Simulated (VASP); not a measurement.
# Pd in VASP: single point with PBEsol

Aim: the single point of Pd with PBEsol.

Program: VASP 6.6.1. These are calculated values, not measurements. Logs are shortened: lines on timing, memory, paths and dates and some standing lists are left out, and cuts for length are marked.

## (1) Starting point

The cell holds a slab with vacuum, 1 atom: a = 2.603 Å, b = 2.603 Å, c = 14.000 Å, α = 90.00°, β = 90.00°, γ = 120.00°.

The cell was built by a generator and needn't be a form met in nature.

## (2) Single point, PBEsol, collinear spin, typed start

INCAR

```
  PREC = Accurate
  ENCUT = 520
  EDIFF = 1E-7
  ISMEAR = -1
  SIGMA = 0.1
  LREAL = False
  LASPH = True
  NELM = 150
  ALGO = Normal
  ISIF = 2
  LWAVE = False
  LCHARG = False
  ISPIN = 2
  MAGMOM = 0.225
  LORBIT = 11
  NUPDOWN = 0.225
  LMAXMIX = 4
  GGA = PS
  NBANDS = 15
```

KPOINTS

```
Automatic mesh
0
Gamma
  24 24 1
```

POSCAR

```
Pd
1.0
    2.6030000000      0.0000000000      0.0000000000
   -1.3015000000      2.2542640000      0.0000000000
    0.0000000000      0.0000000000     14.0000000000
Pd
1
Direct
    0.0000000000      0.0000000000      0.5000000000
```

Potentials or basis: VASP PAW PBE potentials, release 64 (Pd).

Command:

```bash
cat potpaw_PBE.64/Pd/POTCAR > POTCAR
mpirun -np 1 vasp_std > vasp.out
```

OUTCAR:

```text
PREC = Accurate
   ENCUT = 520
   EDIFF = 1E-7
   ISMEAR = -1
   LREAL = False
   LASPH = True
   NELM = 150
   ISIF = 2
   ISPIN = 2
   LORBIT = 11
   NUPDOWN = 0.225
   GGA = PS

 ion  position               nearest neighbor table
   1  0.000  0.000  0.500-

  LATTYP: Found a hexagonal cell.
 ALAT       =     2.6030000000
 C/A-ratio  =     5.3784095275

  Lattice vectors:

 A1 = (   2.6030000000,   0.0000000000,   0.0000000000)
 A2 = (  -1.3015000000,   2.2542640000,   0.0000000000)
 A3 = (   0.0000000000,   0.0000000000,  14.0000000000)

Analysis of symmetry for initial positions (statically):
=====================================================================
 Subroutine PRICEL returns:
 Original cell was already a primitive cell.

 Routine SETGRP: Setting up the symmetry group for a
 hexagonal supercell.

 Subroutine GETGRP returns: Found 24 space group operations
 (whereof 24 operations were pure point group operations)
 out of a pool of 24 trial point group operations.

The static configuration has the point symmetry D_6h.

Analysis of symmetry for dynamics (positions and initial velocities):
=====================================================================
 Subroutine PRICEL returns:
 Original cell was already a primitive cell.

 Routine SETGRP: Setting up the symmetry group for a
 hexagonal supercell.

 Subroutine GETGRP returns: Found 24 space group operations
 (whereof 24 operations were pure point group operations)
 out of a pool of 24 trial point group operations.

The dynamic configuration has the point symmetry D_6h.

Analysis of structural, dynamic, and magnetic symmetry:
=====================================================================
 Subroutine PRICEL returns:
 Original cell was already a primitive cell.

 Routine SETGRP: Setting up the symmetry group for a
 hexagonal supercell.

 Subroutine GETGRP returns: Found 24 space group operations
 (whereof 24 operations were pure point group operations)
 out of a pool of 24 trial point group operations.

The overall configuration has the point symmetry D_6h.

 Subroutine INISYM returns: Found 24 space group operations
 (whereof 24 operations are pure point group operations),
 and found     1 'primitive' translations

----------------------------------------------------------------------------------------

                                     Primitive cell

  volume of cell :      82.1499

  direct lattice vectors                    reciprocal lattice vectors
     2.603000000  0.000000000  0.000000000     0.384172109  0.221801883  0.000000000
    -1.301500000  2.254264000  0.000000000     0.000000000  0.443603766  0.000000000
     0.000000000  0.000000000 14.000000000     0.000000000  0.000000000  0.071428571

  length of vectors
[... 120 lines left out ...]
 Free energy of the ion-electron system (eV)
  ---------------------------------------------------
  ext. energy  EPLUGINS =         0.00000000
  ---------------------------------------------------
  free energy    TOTEN  =        -4.71735483 eV

  energy without entropy =       -4.65209645  energy(sigma->0) =       -4.68472564

 E-fermi :  -3.4011     XC(G=0):  -3.4873

 val. band max:       -3.3480391112   @ k =   0.3750   0.0833   0.0000
 cond. band min:      -3.3831205508   @ k =   0.2083   0.0000   0.0000
 fundamental gap:     -0.0350814396
 Fermi energy:        -3.3206995276

 spin component 1

 k-point     1 :       0.0000    0.0000    0.0000
  band No.  band energies     occupation
      1      -8.6535      1.00000
      2      -5.8583      1.00000
      3      -5.8583      1.00000
      4      -4.9931      1.00000
      5      -3.3519      0.57746
      6      -3.3519      0.57746
      7      -1.3318      0.00000
      8       2.5026      0.00000
      9       3.4856      0.00000
     10       4.1231      0.00000
     11       6.9178      0.00000
     12       7.9063      0.00000
     13      12.0001      0.00000
     14      13.3249      0.00000
[... 403 lines left out ...]
      4      -3.8567      0.99532
      5      -2.6971      0.00195
      6       0.4662      0.00000
      7       5.5072      0.00000
      8       5.9402      0.00000
      9       8.7662      0.00000
     10       9.1214      0.00000
     11      10.2212      0.00000
     12      10.6710      0.00000
     13      10.8320      0.00000
     14      11.9673      0.00000
     15      11.9917      0.00000

 [... further k-points ...]

 spin component 2

 k-point     1 :       0.0000    0.0000    0.0000
  band No.  band energies     occupation
      1      -8.5976      1.00000
      2      -5.7318      1.00000
      3      -5.7318      1.00000
      4      -4.8962      1.00000
      5      -3.1508      0.07564
      6      -3.1508      0.07564
      7      -1.3028      0.00000
      8       2.5066      0.00000
      9       3.4865      0.00000
     10       4.1362      0.00000
     11       6.9262      0.00000
     12       7.9180      0.00000
     13      12.0103      0.00000
     14      13.3365      0.00000
[... 403 lines left out ...]
      4      -3.7275      0.96318
      5      -2.5588      0.00022
      6       0.5055      0.00000
      7       5.5821      0.00000
      8       5.9792      0.00000
      9       8.7860      0.00000
     10       9.1245      0.00000
     11      10.2257      0.00000
     12      10.6757      0.00000
     13      10.8410      0.00000
     14      11.9727      0.00000
     15      12.0045      0.00000

 [... further k-points ...]
[... 5 lines left out ...]
  --------------------------------------------------------------------------------------
  -------------------------------------------------------------------------------------
  Total       -0.4620604     -0.4620604     -0.0087087      0.0000000      0.0000000      0.0000000
  in kB       -9.0116101     -9.0116091     -0.1698461      0.0000000      0.0000000      0.0000000
  external PRESSURE =      -6.0643551 kB  Pullay stress =       0.0000000 kB

 VOLUME and BASIS-vectors are now :
 -----------------------------------------------------------------------------
  energy-cutoff  :      520.00
  volume of cell :       82.15
      direct lattice vectors                 reciprocal lattice vectors
     2.603000000  0.000000000  0.000000000     0.384172109  0.221801883  0.000000000
    -1.301500000  2.254264000  0.000000000     0.000000000  0.443603766  0.000000000
     0.000000000  0.000000000 14.000000000     0.000000000  0.000000000  0.071428571

 POSITION                                       TOTAL-FORCE (eV/Angst)
 -----------------------------------------------------------------------------------
      0.00000      0.00000      7.00000         0.000000      0.000000      0.000000
 -----------------------------------------------------------------------------------
    total drift:                               -0.000000      0.000000      0.000000

  FREE ENERGIE OF THE ION-ELECTRON SYSTEM (eV)
  ---------------------------------------------------
  free  energy   TOTEN  =        -4.7173548289 eV

  energy  without entropy=       -4.6520964467  energy(sigma->0) =       -4.68472564

 total charge

# of ion       s       p       d       tot
------------------------------------------
    1        0.529   0.335   8.479   9.344

 magnetization (x)

# of ion       s       p       d       tot
------------------------------------------
    1        0.005   0.001   0.214   0.220
```

OSZICAR:

```text
N       E                     dE             d eps       ncg     rms          rms(c)
DAV:   1     0.476370234301E+02    0.47637E+02   -0.36581E+03  3716   0.479E+02
DAV:   2    -0.391556893241E+01   -0.51553E+02   -0.48174E+02  4633   0.119E+02
DAV:   3    -0.492727949201E+01   -0.10117E+01   -0.10070E+01  4649   0.180E+01
[... 15 lines left out ...]
DAV:  19    -0.471734957339E+01   -0.20235E-04   -0.10545E-06  3968   0.277E-03    0.299E-04
DAV:  20    -0.471735338012E+01   -0.38067E-05   -0.10340E-07  3926   0.923E-04    0.156E-04
DAV:  21    -0.471735451547E+01   -0.11353E-05   -0.24561E-08  3737   0.433E-04    0.678E-05
DAV:  22    -0.471735479949E+01   -0.28402E-06   -0.34122E-09  3912   0.232E-04    0.223E-05
DAV:  23    -0.471735482886E+01   -0.29370E-07   -0.18813E-10  4046   0.802E-05
   1 F= -.47173548E+01 E0= -.46847256E+01  d E =-.652584E-01  mag=     0.2250
```

stdout:

```text
POSCAR found type information on POSCAR Pd
 POSCAR found :  1 types and       1 ions
 scaLAPACK will be used
 -----------------------------------------------------------------------------
|                                                                             |
|                                                                             |
|     You enforced a specific xc type in the INCAR file but a different       |
|     I HOPE YOU KNOW WHAT YOU ARE DOING!                                     |
|                                                                             |
 -----------------------------------------------------------------------------

 LDA part: xc-table for (Slater+PW92), standard interpolation
 POSCAR, INCAR and KPOINTS ok, starting setup
 FFT: planning ... GRIDC
 FFT: planning ... GRID_SOFT
 FFT: planning ... GRID
 WAVECAR not read
 entering main loop
```

Run time: 2.1 min. Hardware: 1 thread of Intel Xeon Platinum 8488C (Sapphire Rapids), shared host; peak memory 0.3 GiB.

Results:

| Item | Value |
| --- | --- |
| Free energy | -4.7174 eV |
| Net moment | 0.23 μB per cell |
| Site moments | Pd +0.22 μB |
| Valence electrons inside the program's atomic spheres | Pd 9.34 |

Caveat: the PAW data sets were made with another functional, which shifts forces and pressure a little; the total moment is fixed, so each spin has its own Fermi level.
